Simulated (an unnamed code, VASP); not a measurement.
**SnTe: VASP beside the unnamed code**

Aim: how closely do two programs agree when they are given the same cell, functional and k mesh? The cell is taken from a series of runs on this material, whose earlier steps may have relaxed, scaled, displaced or heated it; both programs get it as it stands.

Calculated with the unnamed code; plane waves, with VASP 6.6.1 beside it; PBE and r2SCAN.

### 1. Starting point

The cell holds 4 atoms: 2 Sn and 2 Te. Its edges and angles: a = 4.559 Å, b = 4.562 Å, c = 29.500 Å, α = 90.0°, β = 90.0°, γ = 90.0°. Vacuum lies along c.

### 2. VASP: single point, PBE

A single point takes one fixed geometry, so differences don't come from the geometry; what else differs is listed under the comparison.

Lines of VASP's logs that name or quote its potential files are left out.

INCAR

```
SYSTEM = SnTe
PREC = Accurate
ENCUT = 400
EDIFF = 1E-06
NELM = 120
ISMEAR = -1
SIGMA = 0.02
LREAL = .FALSE.
ALGO = Normal
GGA = PE
NBANDS = 26
LORBIT = 11
LWAVE = .FALSE.
LCHARG = .FALSE.
ISIF = 2
LDIPOL = .TRUE.
IDIPOL = 3
DIPOL = 0.5 0.5 0.5
LVHAR = .TRUE.
LASPH = .TRUE.
GGA_COMPAT = .FALSE.
EFERMI = MIDGAP
NELMDL = -8
KPAR = 2
```

POSCAR

```
SnTe
1.0
    4.5594486497      0.0000000000      0.0000000000
    0.0000000000      4.5616783254      0.0000000000
    0.0000000000      0.0000000000     29.5000000000
Sn Te
2 2
Direct
    0.0553144511      0.0000000000      0.5452180727
    0.5553144511      0.5000000000      0.4547819273
    0.5446855489      0.5000000000      0.5535172982
    0.0446855489      0.0000000000      0.4464827018
```

KPOINTS

```
Automatic mesh
0
Gamma
4 4 1
0 0 0
```

PAW data sets: Sn_d and Te (PBE family, release 64).

The run is started by

```sh
$ mpirun -np 2 vasp_std
```

Numbers of over 12 decimals in the logs are rounded to 6 here.

Output:

```text
[banner, memory and clock lines left out]
running    2 mpi-ranks, on    1 nodes
 distrk:  each k-point on    1 cores,    2 groups
 distr:  one band on    1 cores,    1 groups

 POSCAR found type information on POSCAR SnTe
 POSCAR found :  2 types and       4 ions
 LDA part: xc-table for (Slater+PW92), standard interpolation
 POSCAR, INCAR and KPOINTS ok, starting setup
 FFT: planning ... GRIDC
 FFT: planning ... GRID_SOFT
 FFT: planning ... GRID
 WAVECAR not read
 entering main loop
       N       E                     dE             d eps       ncg     rms          rms(c)
DAV:   1     0.234805774990E+03    0.23481E+03   -0.14933E+04   636   0.956E+02
DAV:   2     0.872738968135E+01   -0.22608E+03   -0.22292E+03   576   0.239E+02
DAV:   3    -0.143434199263E+02   -0.23071E+02   -0.22615E+02   588   0.909E+01
DAV:   4    -0.150690202453E+02   -0.72560E+00   -0.72281E+00   624   0.194E+01
DAV:   5    -0.150845945659E+02   -0.15574E-01   -0.15571E-01   654   0.292E+00
DAV:   6    -0.150852959750E+02   -0.70141E-03   -0.70140E-03   722   0.553E-01
DAV:   7    -0.150853098574E+02   -0.13882E-04   -0.13882E-04   720   0.725E-02
DAV:   8    -0.150853103060E+02   -0.44860E-06   -0.44874E-06   586   0.123E-02    0.632E+00
DAV:   9    -0.149162764352E+02    0.16903E+00   -0.37303E-01   542   0.328E+00    0.416E+00
DAV:  10    -0.149029938230E+02    0.13283E-01   -0.27225E-01   524   0.210E+00    0.636E-01
DAV:  11    -0.148936282278E+02    0.93656E-02   -0.46385E-02   494   0.123E+00    0.658E-01
DAV:  12    -0.148946348265E+02   -0.10066E-02   -0.37975E-03   536   0.253E-01    0.700E-01
DAV:  13    -0.148939705493E+02    0.66428E-03   -0.23573E-02   534   0.847E-01    0.112E+00
DAV:  14    -0.148911455410E+02    0.28250E-02   -0.53068E-03   498   0.479E-01    0.643E-01
[...]
DAV:  26    -0.148913656861E+02   -0.20908E-04   -0.10653E-06   418   0.524E-03    0.112E-02
DAV:  27    -0.148913828958E+02   -0.17210E-04   -0.14689E-06   382   0.649E-03    0.389E-03
DAV:  28    -0.148913923811E+02   -0.94853E-05   -0.73041E-07   350   0.333E-03    0.313E-03
DAV:  29    -0.148914003454E+02   -0.79643E-05   -0.27358E-07   326   0.161E-03    0.453E-03
DAV:  30    -0.148914031631E+02   -0.28177E-05   -0.12134E-07   376   0.206E-03    0.248E-04
DAV:  31    -0.148914045787E+02   -0.14156E-05   -0.25747E-08   308   0.727E-04    0.198E-04
DAV:  32    -0.148914057856E+02   -0.12069E-05   -0.31175E-08   324   0.656E-04    0.632E-04
DAV:  33    -0.148914059401E+02   -0.15457E-06   -0.34993E-09   276   0.490E-04
   1 F= -.14891406E+02 E0= -.14891406E+02  d E =-.170858E-15
```

Hardware: 2 MPI ranks of AMD EPYC 9R45 (Zen 5), shared host.

From OUTCAR (step 2):

```text
ion  position               nearest neighbor table
   1  0.055  0.000  0.545-   4 2.91   3 3.20   3 3.20   3 3.27   3 3.27
   2  0.555  0.500  0.455-   3 2.91   4 3.20   4 3.20   4 3.27   4 3.27
   3  0.545  0.500  0.554-   2 2.91   1 3.20   1 3.20   1 3.27   1 3.27
   4  0.045  0.000  0.446-   1 2.91   2 3.20   2 3.20   2 3.27   2 3.27

  LATTYP: Found a simple orthorhombic cell.
 ALAT       =     4.5594486497
 B/A-ratio  =     1.0004890231
 C/A-ratio  =     6.4700805440

 Subroutine GETGRP returns: Found  4 space group operations
 (whereof  2 operations were pure point group operations)

The static configuration has the point symmetry C_1h.
 The point group associated with its full space group is C_2v.

 Found      9 irreducible k-points:

   k-points           NKPTS =      9   k-points in BZ     NKDIM =      9   number of bands    NBANDS=     26

   dimension x,y,z NGX =    30 NGY =   30 NGZ =  192
   dimension x,y,z NGXF=    60 NGYF=   60 NGZF=  384

   ENCUT  =  400.0 eV  29.40 Ry    5.42 a.u.   7.44  7.44 48.11*2*pi/ulx,y,z

   NELECT =      40.0000    total number of electrons

 k-points in reciprocal lattice and weights: Automatic mesh
   0.00000000  0.00000000  0.00000000       0.062
   0.25000000  0.00000000  0.00000000       0.125
   0.50000000  0.00000000  0.00000000       0.062
   0.00000000  0.25000000  0.00000000       0.125
   0.25000000  0.25000000  0.00000000       0.250
   0.50000000  0.25000000  0.00000000       0.125
   0.00000000  0.50000000  0.00000000       0.062
   0.25000000  0.50000000  0.00000000       0.125
   0.50000000  0.50000000  0.00000000       0.062

 dipolmoment           0.000000      0.000000      0.000000 electrons x Angstroem

 average (electrostatic) potential at core
       1-109.1616       2-109.1616       3 -96.2364       4 -96.2364

 E-fermi :  -1.6174

 k-point     1 :       0.0000    0.0000    0.0000
  band No.  band energies     occupation
    ...
     16      -4.9485      2.00000
     17      -4.9370      2.00000
     18      -3.8084      2.00000
     19      -3.7957      2.00000
     20      -3.0094      2.00000
     21      -0.5736      0.00000
     22       0.9684      0.00000
     23       1.6187      0.00000
     24       1.6331      0.00000
     25       1.6443      0.00000
    ...

 k-point     2 :       0.2500    0.0000    0.0000
  band No.  band energies     occupation
    ...
     16      -4.4968      2.00000
     17      -4.2235      2.00000
     18      -3.4571      2.00000
     19      -3.1827      2.00000
     20      -2.6925      2.00000
     21      -0.6356      0.00000
     22      -0.1251      0.00000
     23      -0.0563      0.00000
     24       0.8780      0.00000
     25       1.0292      0.00000
    ...

 k-point     3 :       0.5000    0.0000    0.0000
  band No.  band energies     occupation
    ...
     16      -4.4439      2.00000
     17      -3.4284      2.00000
     18      -3.4284      2.00000
     19      -2.3854      2.00000
     20      -2.3854      2.00000
     21      -0.8785      0.00000
     22      -0.8785      0.00000
     23      -0.8616      0.00000
     24      -0.8616      0.00000
     25       0.1244      0.00000
    ...

  Total       -0.0034187     -0.0374805     -0.0211284      0.0000000      0.0000000      0.0000000
  in kB       -0.0089272     -0.0978717     -0.0551719      0.0000000      0.0000000      0.0000000
  external PRESSURE =      -0.0539903 kB  Pullay stress =       0.0000000 kB

  energy-cutoff  :      400.00
  volume of cell :      613.56
      direct lattice vectors                 reciprocal lattice vectors
     4.559448650  0.000000000  0.000000000     0.219324764  0.000000000  0.000000000
     0.000000000  4.561678325  0.000000000     0.000000000  0.219217562  0.000000000
     0.000000000  0.000000000 29.500000000     0.000000000  0.000000000  0.033898305

 POSITION                                       TOTAL-FORCE (eV/Angst)
 -----------------------------------------------------------------------------------
      0.25220      0.00000     16.08393         0.011439      0.000000     -0.021878
      2.53193      2.28084     13.41607         0.011439      0.000000      0.021878
      2.48347      2.28084     16.32876        -0.011439      0.000000      0.021880
      0.20374      0.00000     13.17124        -0.011439      0.000000     -0.021880
 -----------------------------------------------------------------------------------
    total drift:                               -0.003949     -0.000000      0.000010

  FREE ENERGIE OF THE ION-ELECTRON SYSTEM (eV)
  ---------------------------------------------------
  free  energy   TOTEN  =       -14.8914059401 eV

  energy  without entropy=      -14.8914059401  energy(sigma->0) =      -14.89140594

 vacuum level on the upper side and lower side of the slab         2.183         2.183

 total charge
# of ion       s       p       d       tot
------------------------------------------
    1        1.363   0.736   9.974  12.073
    2        1.363   0.736   9.974  12.073
    3        1.385   1.961   0.023   3.370
    4        1.385   1.961   0.023   3.370
--------------------------------------------------
tot          5.496   5.394  19.994  30.884

[... 3 further parts left out ...]
```

### 3. The unnamed code: single point, PBE

The unnamed code runs on its default PAW (the set named soft_2) files.

The same cell, functional, mesh and smearing now go to the unnamed code, which takes its cutoff from its data sets.

input.yaml

```yaml
crystal:
  lattice:
    - [4.5594486497, 0.0, 0.0]
    - [0.0, 4.5616783254, 0.0]
    - [0.0, 0.0, 29.5]
  atoms:
    - { symbol: Sn, position: [0.0553144511, 0.0, 0.5452180727] }
    - { symbol: Te, position: [0.5446855489, 0.5, 0.5535172982] }
    - { symbol: Sn, position: [0.5553144511, 0.5, 0.4547819273] }
    - { symbol: Te, position: [0.0446855489, 0.0, 0.4464827018] }
  periodic: [true, true, false]
kpoints:
  mp_grid: { grid: [4, 4, 1] }
  band_path:
    path: [[0, 0, 0], [0.5, 0, 0], [0.5, 0.5, 0], [0, 0.5, 0], [0, 0, 0]]
    npoints: 10
hamiltonian:
  xc: pbe
scf:
  occupations: { method: fermi_dirac, width: 0.02 }
  n_extra_bands: 5
output:
  eigenvalues: true
  forces: true
  stress: true
  write_density: true
  write_potential: true
  elf: true
  volumetric_format: npy
```

The run is started by

```sh
$ dft run input.yaml --threads 3 --pin off --max-ram 92160MiB --backend cuda --events-out ev --progress --plain --runs-dir out --devices 1 --max-vram 13GiB
```

Output:

```text
scf.n_extra_bands = 5 over 30 filled bands (N_el = 60.0): the run solves 35 bands
GPUs: using 1 of 1 available (devices: 1).
Engine: dft, x86_64-unknown-linux-gnu
Pseudopotentials: kind: paw
Pseudopotential: Sn, paw, valence charge 14, recommended cutoff 420 eV (normal), Sn.paw
Pseudopotential: Te, paw, valence charge 16, recommended cutoff 420 eV (normal), Te.paw
Functional definition: PBE
  parameter kappa = 0.804
  parameter beta = 0.066725
  exchange = pbe_x(kappa = kappa, mu = beta*pi^2/3)
  correlation = pbe_c(beta = beta)
device memory: the entry about to start is reckoned to put 6.3 GiB on a device that reports 56.5 GiB free (of which the cap on the GPU budget leaves the run 13.0 GiB)
GPU FFT provider: cuFFT
GPU libraries: cuBLAS 13.8.2, cuFFT 12.4.0, cuSOLVER 12.3.4
Crystal: 4 atoms, lattice volume = 613.563 Å³
Basis set: ecut = 420 eV, 11979 PW (Γ), exchange–correlation on 64×64×400 points (8 copies of the dense FFT grid, shifted against one another)
Bands: 35, of which v1, the nominal top of the filled ones, is band 30 counted from 1 (29 counted from 0)
Symmetry: 4 space group operations
Space group: Pmn21 (ITA 31), of the structure as read, at distance tolerance 8.5e-5 Å
k-points: 9 of 16 (time reversal used)
Non-local potential: Sn, projectors of the file, l = 0: 2, l = 1: 2, l = 2: 2, l = 3: 2
Non-local potential: Te, projectors of the file, l = 0: 2, l = 1: 2, l = 2: 2, l = 3: 2
PAW form: soft (Blöchl's): semilocal exchange-correlation on the pseudo side does not see the compensation charge
PAW one-centre angular grid: Sn, 590 points (default); XC on 64 Gauss nodes
PAW one-centre angular grid: Te, 590 points (default); XC on 64 Gauss nodes
Initial density: superposition of atomic densities (neutral atoms: chi_scale 0, normalization atom), corrected by the library's trained network
Initial wavefunctions: pseudopotential atomic-orbital guess
GPU buffer pool allocated for 204800 grid points (all kernels)
GPU transforms: local potential and band sums: pruned to the plane-wave sphere, on 32×32×200
Functional: x = pbe(κ = 0.804, μ = 0.219515), c = pbe(β = 0.066725)
SCF iter   1: F=—  HF=-26009.273301 eV  |F-HF|=—  |Δ(HF+E_count)|=         —  Δρ=8.25e-4  dr2=3.64e-2  ethr=1.77e-3  ⟨swp⟩=16.9  Hψ=2064  notcnv=0
preconditioner: auto → Resta (q_TF=auto, 1.852 Å⁻¹)  ε∞=1.8  [insulator: Δε(μ)=1.462 eV  Ē_g=7.307 eV  σ=0.020 eV  W_gap=1.00  n_scr=60 (ndim 8)  ℏωp=6.7 eV  f_vac=0.748  D(μ)=0.00/eV (n_scr^D=0)  ε∞_Penn≈1.8  vacuum switching on, ρ_ref=3.9e-3 e/Å³]
SCF iter   2: F=—  HF=-26009.263754 eV  |F-HF|=—  |Δ(HF+E_count)|=   9.55e-3  Δρ=5.24e-4  dr2=3.07e-3  ethr=6.07e-5  ⟨swp⟩=5.0  Hψ=869  notcnv=0  defer=9
SCF iter   3: F=—  HF=-26009.263735 eV  |F-HF|=—  |Δ(HF+E_count)|=   1.86e-5  Δρ=2.09e-4  dr2=8.96e-4  ethr=5.11e-6  ⟨swp⟩=3.2  Hψ=790  notcnv=0  defer=9
SCF iter   4: F=—  HF=-26009.264026 eV  |F-HF|=—  |Δ(HF+E_count)|=   2.91e-4  Δρ=6.27e-5  dr2=6.47e-5  ethr=1.49e-6  ⟨swp⟩=2.1  Hψ=378  notcnv=0  defer=9
SCF iter   5: F=—  HF=-26009.264318 eV  |F-HF|=—  |Δ(HF+E_count)|=   2.92e-4  Δρ=2.40e-5  dr2=6.86e-6  ethr=1.08e-7  ⟨swp⟩=3.0  Hψ=459  notcnv=0  defer=9
SCF iter   6: F=—  HF=-26009.264320 eV  |F-HF|=—  |Δ(HF+E_count)|=   1.49e-6  Δρ=8.44e-6  dr2=5.30e-7  ethr=1.14e-8  ⟨swp⟩=3.4  Hψ=665  notcnv=0  defer=8
SCF iter   7: F=-26009.264320 eV  HF=-26009.264320 eV  |F-HF|=4.49e-9  |Δ(HF+E_count)|=   3.30e-7  Δρ=1.77e-6  dr2=2.50e-8  ethr=1.67e-10  ⟨swp⟩=23.6  Hψ=3253  notcnv=0
SCF 1 converged in 7 iterations: F = -26009.264320 eV  dr2 = 2.50e-8
  greatest PAW one-centre occupation: 0.998 electrons in one spin orbital (limit 2), on the Te atom at site 3 (counted from 0), in its partial waves of l = 2
device memory: the entry about to start is reckoned to put 4.3 GiB on a device that reports 50.6 GiB free (of which the cap on the GPU budget leaves the run 13.0 GiB)
NSCF: frozen V_eff on 41 k-points
SCF converged after 7 iterations
Free energy (F): -26009.264320 eV
Harris-Foulkes:  -26009.264320 eV  (|F-HF|=4.49e-9)
Internal energy: -26009.264320 eV  (E = F + TS)
E sigma→0 (E₀):  -26009.264320 eV
Fermi energy:    -3.803601 eV
--- Per-component energies (eV) ---
  E_band       = -1508.796786
  E_kinetic    = 729.641333
  E_local      = -92049.900728  (includes V_loc(G=0)·N_el)
  E_nonlocal   = -686.130285
  E_hartree    = 46178.881137
  E_xc         = -1013.659620
  E_vxc        = -399.359746  (∫ρ·V_xc dr)
  E_paw        = -17591.315252  (= ΣΔE_a)
  E_vpaw       = -1460.824393  (= ΣTr[D̂ρ^β])
  E_aug_tail   = -0.000388  (compensation charges beyond the density's cutoff)
  E_ewald      = 38423.219483
  E_smearing   = -0.000000  (= −TS)
  E_closure    = -0.000000  (closes the sum)
  Σ components = -26009.264320   (vs F -26009.264320, Δ=0.00e0)
--- Forces (eV/Å), atoms counted from 1 ---
  atom   1  Sn     0.01394025    -0.00000000    -0.03175469
  atom   2  Te    -0.01393751     0.00000000     0.00988992
  atom   3  Sn     0.01394025     0.00000000     0.03175469
  atom   4  Te    -0.01393751    -0.00000000    -0.00988992
  max |Σ_I F_I| component: 5.49e-6 eV/Å
--- 2D stress c σ (N/m, compression-positive) ---
        0.021336      -0.000000       0.000000
       -0.000000      -0.007150       0.000000
        0.000000       0.000000       0.000000
  P = ½ c Tr σ = 0.0071 N/m
--- Band table (eV; the first three rows and the last of 9) ---
  k-point 0: bands = [... 26 lower, -7.1155, -5.9908, -5.9781, -5.1977, -2.7529, -1.2037 (-1.2036°), -0.5581, -0.5487, ... 1 higher]
  k-point 1: bands = [... 26 lower, -6.4020, -5.6317, -5.3710, -4.8779, -2.8158, -2.2927, -2.2278, -1.3089, ... 1 higher]
  k-point 2: bands = [... 26 lower, -5.6029, -5.6029, -4.5613, -4.5613, -3.0575, -3.0575, -3.0284, -3.0284, ... 1 higher]
  k-point 8: bands = [... 26 lower, -7.4980, -7.4980, -6.0649, -6.0649, -1.3993, -1.3993, -0.6972, -0.6972, ... 1 higher]
  ° read free of the cell's end (the report's vacuum.weakly_bound_levels)
```

Elapsed: 15 s, on 1 × NVIDIA H100 80GB HBM3 (shared by up to 6 runs) with 3 threads of AMD EPYC 7R13 (Zen 3), shared host; peak memory 1.2 GiB.

In the SCF lines HF is the Harris–Foulkes energy and dr2 the Hartree energy of the density residual, in eV; the loop may stop once dr2 is under the threshold and the program's other checks hold. Hψ counts applications of the Hamiltonian.

### 4. Comparison

Known differences besides the potentials themselves: the unnamed code cuts the interaction across the vacuum, VASP repeats the sheet with a dipole correction (LDIPOL); the data sets hold 60 valence electrons in the unnamed code (on its default PAW (the set named soft_2) files) and 40 in VASP; the cutoff is 420 eV in the unnamed code and 400 eV in VASP. Total energies have different zeros and are not compared.

Both answers:

| quantity | unnamed code | VASP | difference |
| --- | --- | --- | --- |
| gap on the k mesh (eV) | 1.476 | 1.468 | +0.008 |

The largest component of a force difference here is 12 meV/Å. A gap on the mesh is an upper bound, since the band edges may lie between its points. Where the cell holds vacuum, a pressure given here is an average over it and none of the material.

(Continued in part 2 of 2.)

[Lines on the potential files, build, host, timing and source positions are cut from VASP's logs without a mark.]

[Logs are printed without paths, hosts, clocks, repeated set-up lines and the standing remarks that a program may print on its own settings, such as how far it seeks lower states.]

[Hosts, paths, dates, database ids (printed as entryN), source tags and the programs' standing remarks are cut or masked in the printed files.]

[VASP runs that did not converge can be left out without a line of their own.]
